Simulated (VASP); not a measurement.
A convergence study with VASP on WC (wc): one setting is varied, all else stays as given below, so the limit is that of these other settings. The cell's lengths are 1 % over those of the tabulated start and one atom is moved, so it is off equilibrium.

```
CELL_PARAMETERS angstrom
      1.46955    -2.54534     0.00000
      1.46955     2.54534     0.00000
      0.00000     0.00000     2.86840
ATOMIC_POSITIONS crystal
  W  0.00000 0.00000 0.00000
  C  0.35395 0.68729 0.50000
```

All values below come from PBE GGA, VASP's PBE PAW potentials (set 64) (plane waves; VASP). The tightest run used: 1000 eV cut-off, 16×16×14 Γ-centred mesh, first-order Methfessel-Paxton smearing of 0.10 eV, potentials W_sv C.

Task: The settings run are ENCUT = 250; ENCUT = 300; ENCUT = 350; ENCUT = 400; ENCUT = 450; ENCUT = 500; ENCUT = 550; ENCUT = 600; ENCUT = 650; ENCUT = 700; ENCUT = 750; ENCUT = 800; ENCUT = 850; ENCUT = 1000. From which on does the stress (every component) stay within 0.5 GPa of the tightest run?

Result: From ENCUT = 450 on: it is off by 0.25 there and by no more than 0.5 in any finer run, while ENCUT = 400 is off by 1.09.
```csv
setting,E (eV/atom),pressure (GPa),largest force (eV/Å),plane waves,difference judged (GPa)
ENCUT = 250,-11.2330,-21.53,0.851,205,15.88
ENCUT = 300,-11.2147,-13.89,0.840,268,8.19
ENCUT = 350,-11.2114,-9.22,0.846,332,3.52
ENCUT = 400,-11.2113,-6.79,0.853,405,1.09
ENCUT = 450,-11.2093,-5.96,0.852,478,0.25
ENCUT = 500,-11.2083,-5.75,0.853,574,0.05
ENCUT = 550,-11.2082,-5.77,0.852,647,0.06
ENCUT = 600,-11.2087,-5.82,0.853,728,0.11
ENCUT = 650,-11.2093,-5.85,0.853,826,0.13
ENCUT = 700,-11.2098,-5.85,0.853,930,0.14
ENCUT = 750,-11.2102,-5.83,0.853,1033,0.12
ENCUT = 800,-11.2105,-5.80,0.853,1122,0.08
ENCUT = 850,-11.2106,-5.75,0.853,1226,0.04
ENCUT = 1000,-11.2107,-5.72,0.853,1571,0.00
```

Left out are rungs that failed or repeat a setting and relaxations that didn't move; long series are thinned to 24 rows.

The compound is WC in the wc structure. The cell was not relaxed at this level, it is distorted from the ideal structure.
